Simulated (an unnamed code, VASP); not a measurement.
## W (310) in two plane-wave programs

Aim: how closely do two programs agree when they are given the same cell, functional and k mesh? The cell is taken from a series of runs on this material, whose earlier steps may have relaxed, scaled, displaced or heated it; both programs get it as it stands.

Program: the unnamed code. Level of theory: plane waves, with VASP 6.6.1 beside it; HSE06. Results are calculated unless marked as measured.

## 1. Starting point

The cell holds 6 atoms: 6 W. Its edges and angles: a = 3.160 Å, b = 5.240 Å, c = 17.996 Å, α = 90.0°, β = 90.0°, γ = 107.5°. Vacuum lies along c.

## 2. The unnamed code: single point, HSE06

The unnamed code runs on its default PAW (the set named soft_2) files.

A single point takes one fixed geometry, so differences don't come from the geometry; what else differs is listed under the comparison.

The input, input.yaml:

```yaml
crystal:
  lattice:
    - [3.16, 0.0, 0.0]
    - [-1.58, 4.9963987031, 0.0]
    - [0.0, 0.0, 17.9963987031]
  atoms:
    - { symbol: W, position: [0.9, 0.8, 0.3611833738] }
    - { symbol: W, position: [0.6, 0.2, 0.4167100243] }
    - { symbol: W, position: [0.3, 0.6, 0.4722366748] }
    - { symbol: W, position: [0.0, 0.0, 0.5277633252] }
    - { symbol: W, position: [0.7, 0.4, 0.5832899757] }
    - { symbol: W, position: [0.4, 0.8, 0.6388166262] }
hamiltonian:
  xc: hse06
kpoints:
  mp_grid: { grid: [8, 8, 1] }
scf:
  occupations: { method: fermi_dirac, width: 0.1 }
  convergence: { dr2_threshold: 1.0e-09 }
efield:
  axis: 3
  dipole_correction: true
output:
  write_potential: true
  write_density: true
  volumetric_format: npy
```

On the command line:

```sh
$ dft run input.yaml --threads 4 --pin off --max-ram 8192MiB --backend cpu --events-out ev --progress --plain --runs-dir out
```

Numbers of over 12 decimals in the logs are rounded to 6 here.

The program printed:

```text
Engine: dft, aarch64-unknown-linux-gnu
Pseudopotentials: kind: paw
Pseudopotential: W, paw, valence charge 14, recommended cutoff 420 eV (normal), W.paw
Functional definition: HSE06
  parameter a = 0.25
  parameter omega = 0.11/bohr
  exchange = pbe_x - a*pbe_x_sr(omega) + a*exact_x_sr(omega)
  correlation = pbe_c
Crystal: 6 atoms, lattice volume = 284.138 Å³
Basis set: ecut = 420 eV, 5585 PW (Γ)
Bands: 51, of which v1, the nominal top of the filled ones, is band 42 counted from 1 (41 counted from 0)
Symmetry: 2 space group operations
k-points: 21 of 64 (time reversal used)
Non-local potential: W, projectors of the file, l = 0: 3, l = 1: 2, l = 2: 2, l = 3: 1
PAW form: soft (Blöchl's): semilocal exchange-correlation on the pseudo side does not see the compensation charge
PAW frozen core: W, regenerated for the run's functional, and the local potential with it (the file was generated under x = pbe(κ = 0.804, μ = 0.219515), c = pbe(β = 0.066725))
PAW one-centre angular grid: W, 590 points (default); XC on 64 Gauss nodes
Initial density: superposition of atomic densities (neutral atoms: chi_scale 0, normalization atom), corrected by the library's trained network
Initial wavefunctions: pseudopotential atomic-orbital guess
Functional: x = pbe(κ = 0.804, μ = 0.219515), c = pbe(β = 0.066725), warm-up for x = pbe(κ = 0.804, μ = 0.219515) + 0.25 (exact − pbe) at short range (hse, ω = 0.207870 Å⁻¹), c = pbe(β = 0.066725); HSE06 as pw.x's `hse` composes it (authors' and Libxc's form: `xc: wpbeh`)
SCF iter   1: F=—  HF=-62301.064859 eV  |F-HF|=—  |Δ(HF+E_count)|=         —  Δρ=5.24e-3  dr2=1.27e-1  ethr=1.77e-3  p=0.000 e·Å  D=5.50e-14 V/Å  ΔV_dip=-0.00 eV  dr2_dipole=1.42e-12  V_vac-E_F(+/−)=4.19/4.19 eV  ⟨swp⟩=6.1  Hψ=4382  notcnv=0
efield: sawtooth ramp at fractional position 0.9500 (placed from the atoms, in the widest stretch of the axis that holds none; the zero of the levels goes with the place), width 0.1000; the density the first Hamiltonian is built on has a dipole p = 0.000 e·Å; the dipole correction subtracts the counter field D = 5.50e-14 V/Å, which shifts the + side's vacuum level by -0.00 eV against the − side's; the planar-averaged density in the ramp window peaks in size at 5.3e-5 e/Å³
preconditioner: auto → none  [metal: Δε(μ)=0.032 eV  Ē_g=4.074 eV  σ=0.100 eV  W_gap=0.08  n_scr=54 (ndim 8)  ℏωp=13.2 eV  f_vac=0.536  D(μ)=6.82/eV (n_scr^D=28)  sad-step TF]
SCF iter   2: F=—  HF=-62301.053332 eV  |F-HF|=—  |Δ(HF+E_count)|=   1.15e-2  Δρ=2.57e-3  dr2=1.60e-2  ethr=1.51e-4  p=0.000 e·Å  D=4.25e-7 V/Å  ΔV_dip=-0.00 eV  dr2_dipole=9.36e-9  V_vac-E_F(+/−)=4.22/4.22 eV  ⟨swp⟩=3.4  Hψ=2110  notcnv=0  κ⁻¹=1.0e0(r=1)
SCF iter   3: F=—  HF=-62301.056131 eV  |F-HF|=—  |Δ(HF+E_count)|=   2.80e-3  Δρ=1.71e-3  dr2=2.41e-2  ethr=1.91e-5  p=-0.000 e·Å  D=-6.49e-5 V/Å  ΔV_dip=0.00 eV  dr2_dipole=2.03e-5  V_vac-E_F(+/−)=4.14/4.14 eV  ⟨swp⟩=4.7  Hψ=2713  notcnv=0  κ⁻¹=4.7e-1(r=2)
SCF iter   4: F=—  HF=-62301.057612 eV  |F-HF|=—  |Δ(HF+E_count)|=   1.48e-3  Δρ=1.81e-3  dr2=4.40e-2  ethr=1.91e-5  p=0.002 e·Å  D=1.06e-3 V/Å  ΔV_dip=-0.02 eV  dr2_dipole=4.65e-3  V_vac-E_F(+/−)=4.12/4.14 eV  ⟨swp⟩=4.1  Hψ=2644  notcnv=0  κ⁻¹=7.7e-2(r=3)
SCF iter   5: F=—  HF=-62301.068055 eV  |F-HF|=—  |Δ(HF+E_count)|=   1.04e-2  Δρ=3.30e-3  dr2=6.23e-1  ethr=1.91e-5  p=-0.014 e·Å  D=-8.73e-3 V/Å  ΔV_dip=0.16 eV  dr2_dipole=3.18e-1  V_vac-E_F(+/−)=4.23/4.07 eV  ⟨swp⟩=4.8  Hψ=2579  notcnv=0  κ⁻¹=7.7e-3(r=4)
SCF iter   6: F=—  HF=-62301.055348 eV  |F-HF|=—  |Δ(HF+E_count)|=   1.27e-2  Δρ=4.36e-4  dr2=2.59e-3  ethr=1.91e-5  p=0.000 e·Å  D=2.85e-4 V/Å  ΔV_dip=-0.01 eV  dr2_dipole=3.14e-4  V_vac-E_F(+/−)=4.16/4.16 eV  ⟨swp⟩=4.4  Hψ=2449  notcnv=0  κ⁻¹=3.6e-4(r=5)
iter 7 solved again at ethr=3.05e-7 eV; its pass at ethr=3.08e-6 eV (dr2=2.56e-4 eV) is discarded
SCF iter   7: F=—  HF=-62301.055435 eV  |F-HF|=—  |Δ(HF+E_count)|=   8.65e-5  Δρ=2.09e-4  dr2=3.03e-4  ethr=3.05e-7  p=-0.000 e·Å  D=-1.34e-5 V/Å  ΔV_dip=0.00 eV  dr2_dipole=1.18e-7  V_vac-E_F(+/−)=4.13/4.13 eV  ⟨swp⟩=3.6  Hψ=4397  notcnv=0  κ⁻¹=6.2e-5(r=6)
eigensolver tolerance schedule calibrated: the retry pair's looser diagonalisation under-reported the residual by θ = 0.15 (0.15/decade); ethr = c·dr2/N_el runs at the constant in force after the calibration composes with the one it found (an armed cap, an earlier calibration), c = 4.3e-2
SCF iter   8: F=—  HF=-62301.055504 eV  |F-HF|=—  |Δ(HF+E_count)|=   6.91e-5  Δρ=6.44e-5  dr2=2.38e-5  ethr=1.56e-7  p=0.000 e·Å  D=1.81e-5 V/Å  ΔV_dip=-0.00 eV  dr2_dipole=1.07e-7  V_vac-E_F(+/−)=4.13/4.13 eV  ⟨swp⟩=4.1  Hψ=2550  notcnv=0  κ⁻¹=1.0e-5(r=7)
[...]
preconditioner: auto → none  [metal: Δε(μ)=0.026 eV  Ē_g=4.887 eV  σ=0.100 eV  W_gap=0.06  n_scr=54 (ndim 8)  ℏωp=13.2 eV  f_vac=0.535  D(μ)=4.30/eV (n_scr^D=22)]
SCF iter   2: F=—  HF=-62305.259385 eV  |F-HF|=—  |Δ(HF+E_count)|=   1.03e-4  Δρ=2.64e-4  dr2=2.31e-3  ethr=4.62e-8  p=-0.001 e·Å  D=-8.95e-4 V/Å  ΔV_dip=0.02 eV  dr2_dipole=1.13e-3  V_vac-E_F(+/−)=4.02/4.01 eV  ⟨swp⟩=4.8  Hψ=2799  notcnv=0  κ⁻¹=1.0e0(r=1)
SCF iter   3: F=—  HF=-62305.259347 eV  |F-HF|=—  |Δ(HF+E_count)|=   3.77e-5  Δρ=1.52e-4  dr2=8.75e-4  ethr=4.62e-8  p=0.001 e·Å  D=3.41e-4 V/Å  ΔV_dip=-0.01 eV  dr2_dipole=3.43e-4  V_vac-E_F(+/−)=4.01/4.02 eV  ⟨swp⟩=4.4  Hψ=2640  notcnv=0  κ⁻¹=1.9e-2(r=2)
SCF iter   4: F=—  HF=-62305.259300 eV  |F-HF|=—  |Δ(HF+E_count)|=   4.70e-5  Δρ=5.92e-5  dr2=8.94e-6  ethr=4.62e-8  p=-0.000 e·Å  D=-2.43e-5 V/Å  ΔV_dip=0.00 eV  dr2_dipole=8.77e-7  V_vac-E_F(+/−)=4.01/4.01 eV  ⟨swp⟩=3.9  Hψ=2510  notcnv=0  κ⁻¹=3.0e-4(r=3)
SCF iter   5: F=—  HF=-62305.259302 eV  |F-HF|=—  |Δ(HF+E_count)|=   1.87e-6  Δρ=5.28e-5  dr2=2.17e-5  ethr=1.00e-8  p=-0.000 e·Å  D=-1.36e-5 V/Å  ΔV_dip=0.00 eV  dr2_dipole=7.14e-8  V_vac-E_F(+/−)=4.01/4.01 eV  ⟨swp⟩=4.0  Hψ=2468  notcnv=0  κ⁻¹=1.1e-4(r=4)
SCF iter   6: F=—  HF=-62305.259301 eV  |F-HF|=—  |Δ(HF+E_count)|=   1.48e-6  Δρ=2.82e-5  dr2=2.40e-6  ethr=1.00e-8  p=-0.000 e·Å  D=-8.60e-6 V/Å  ΔV_dip=0.00 eV  dr2_dipole=6.16e-8  V_vac-E_F(+/−)=4.01/4.01 eV  ⟨swp⟩=4.1  Hψ=2414  notcnv=0  κ⁻¹=1.0e-4(r=5)
SCF iter   7: F=—  HF=-62305.259301 eV  |F-HF|=—  |Δ(HF+E_count)|=   2.05e-7  Δρ=1.33e-5  dr2=8.51e-7  ethr=2.78e-9  p=0.000 e·Å  D=1.97e-5 V/Å  ΔV_dip=-0.00 eV  dr2_dipole=5.44e-8  V_vac-E_F(+/−)=4.01/4.01 eV  ⟨swp⟩=4.3  Hψ=2442  notcnv=0  κ⁻¹=2.9e-5(r=6)
SCF iter   8: F=—  HF=-62305.259300 eV  |F-HF|=—  |Δ(HF+E_count)|=   9.51e-8  Δρ=4.88e-6  dr2=1.90e-7  ethr=9.80e-10  p=-0.000 e·Å  D=-9.35e-7 V/Å  ΔV_dip=0.00 eV  dr2_dipole=1.43e-8  V_vac-E_F(+/−)=4.01/4.01 eV  ⟨swp⟩=3.7  Hψ=2413  notcnv=0  κ⁻¹=1.3e-5(r=7)
SCF iter   9: F=—  HF=-62305.259300 eV  |F-HF|=—  |Δ(HF+E_count)|=   1.82e-8  Δρ=2.69e-6  dr2=6.32e-8  ethr=2.19e-10  p=-0.000 e·Å  D=-4.49e-6 V/Å  ΔV_dip=0.00 eV  dr2_dipole=5.80e-9  V_vac-E_F(+/−)=4.01/4.01 eV  ⟨swp⟩=3.8  Hψ=2180  notcnv=0  κ⁻¹=2.0e-6(r=8)
iter 10 solved again at ethr=6.59e-12 eV; its pass at ethr=7.28e-11 eV (dr2=5.54e-9 eV) is discarded
SCF iter  10: F=—  HF=-62305.259300 eV  |F-HF|=—  |Δ(HF+E_count)|=   1.16e-8  Δρ=8.53e-7  dr2=5.88e-9  ethr=6.59e-12  p=-0.000 e·Å  D=-4.13e-7 V/Å  ΔV_dip=0.00 eV  dr2_dipole=5.09e-10  V_vac-E_F(+/−)=4.01/4.01 eV  ⟨swp⟩=2.1  Hψ=4369  notcnv=0  κ⁻¹=5.1e-7(r=8)
SCF iter  11: F=-62305.259300 eV  HF=-62305.259300 eV  |F-HF|=7.28e-11  |Δ(HF+E_count)|=  4.51e-10  Δρ=2.12e-7  dr2=1.44e-10  ethr=6.59e-12  p=0.000 e·Å  D=8.44e-7 V/Å  ΔV_dip=-0.00 eV  dr2_dipole=1.78e-11  V_vac-E_F(+/−)=4.01/4.01 eV  ⟨swp⟩=4.4  Hψ=2260  notcnv=0
SCF 3 converged in 11 iterations: F = -62305.259300 eV  dr2 = 1.44e-10
  greatest PAW one-centre occupation: 0.999 electrons in one spin orbital (limit 2), on the W atom at site 3 (counted from 0), in its partial waves of l = 0
hybrid outer 2: dexx = +4.065e-5 eV, tail = 9.51e-8 eV, Δε = 6.30e-3 eV (about 1.42e-4 eV left of the loop's levels)
WARN: The output density's exchange-correlation potential varies sharply where the density is thin. Do not read a vacuum level from v_tot or v_xc, or from such a field of the output density. On a cell that repeats whose density bears no net charge and no dipole along the vacuum's axis use v_es (v_loc + v_h of the components); under efield.dipole_correction with no amplitude use v_es + v_field, which holds any externa [...]
hybrid SCF converged: 2 outer / 23 inner (+18 warm-up), last move |dexx| = 4.07e-5 eV, tail = 9.51e-8 eV
Stability not checked: this state was not tested for a lower state beside it, because the functional holds exact exchange (a hybrid, or Hartree-Fock), whose exchange loop this test does not read (fock_operator; see scf.lower_state_search)
Free energy (F): -62305.259299 eV
Frozen-core exchange: fock
Harris-Foulkes:  -62305.259299 eV  (|F-HF|=7.28e-11)
Internal energy: -62305.112927 eV  (E = F + TS)
E sigma→0 (E₀):  -62305.186113 eV
Entropy (-TS):   -0.146373 eV (-24.395 meV/atom)
Fermi energy:    4.964057 eV
Dipole field:    D = -0.000004 V/Å  (p = -0.000006 e·Å, saw-weighted, corrected)
Work function:   Φ+ = 4.0135 eV   Φ− = 4.0135 eV
Levels:          The Fermi level and band energies are counted from a zero that moves with the ramp; work functions are not
Vacuum region:   at the solve's end the planar-averaged density reaches 2.43e-5 e/Å³ inside the ramp window [0.8944, 0.1056] (bound 1e-5 e/Å³)
--- Per-component energies (eV) ---
  E_band       = -2110.989128
  E_kinetic    = 2668.049900
  E_local      = -57432.923289  (includes V_loc(G=0)·N_el)
  E_nonlocal   = 14.705976
  E_hartree    = 27482.020805
  E_xc         = -1262.069068
  E_vxc        = -1121.266131  (∫ρ·V_xc dr)
  E_exx        = -239.777339  (= α·E_x^exact, valence–valence)
  E_paw        = -51459.517136  (= ΣΔE_a)
  E_vpaw       = -724.042336  (= ΣTr[D̂ρ^β])
  E_aug_tail   = -0.000346  (compensation charges beyond the density's cutoff)
  E_efield     = 0.000000  (sawtooth field / dipole correction)
  E_vefield    = 0.000000  (∫n·V_field dr)
  E_ewald      = 17941.934601
  E_core_change = -17.537030  (= ΣΔE_core)
  E_smearing   = -0.146373  (= −TS)
  E_closure    = -0.000000  (closes the sum)
  Σ components = -62305.259299   (vs F -62305.259299, Δ=7.28e-12)
--- Band table (eV; the first three rows and the last of 21) ---
  k-point 0: bands = [... 38 lower, 4.0053, 4.0590, 4.3475, 4.5767, 5.0591, 5.2190, 5.5847, 5.6490, ... 2 higher]
  k-point 1: bands = [... 38 lower, 4.1637, 4.1873, 4.2674, 4.5471, 4.7961, 5.1480, 5.6621, 5.6821, ... 2 higher]
  k-point 2: bands = [... 38 lower, 3.8544, 4.0270, 4.6445, 4.7754, 4.8309, 5.2229, 5.7010, 5.7920, ... 2 higher]
  k-point 20: bands = [... 38 lower, 3.5348, 4.0474, 4.2856, 5.5056, 5.6774, 6.2362, 6.5513, 6.9513, ... 2 higher]
  guard bands above this table: 3 of the run's 51 bands, where the rule asks 5: the bands that hold charge and the lowest empty level above them stay in the table. The solve was not asked for them (output.publish_guard_bands: true or output.eigenvalues: true publishes all)
```

Elapsed: 3.5 min, on 4 threads of Arm Neoverse V2, shared host; peak memory 7 GiB.

In the SCF lines HF is the Harris–Foulkes energy and dr2 the Hartree energy of the density residual, in eV; the loop may stop once dr2 is under the threshold and the program's other checks hold. Hψ counts applications of the Hamiltonian.

(Continued in part 2 of 2.)

[Lines on the potential files, build, host, timing and source positions are cut from VASP's logs without a mark.]

[Logs are printed without paths, hosts, clocks, repeated set-up lines and the standing remarks that a program may print on its own settings, such as how far it seeks lower states.]

[Hosts, paths, dates, database ids (printed as entryN), source tags and the programs' standing remarks are cut or masked in the printed files.]

[VASP runs that did not converge can be left out without a line of their own.]
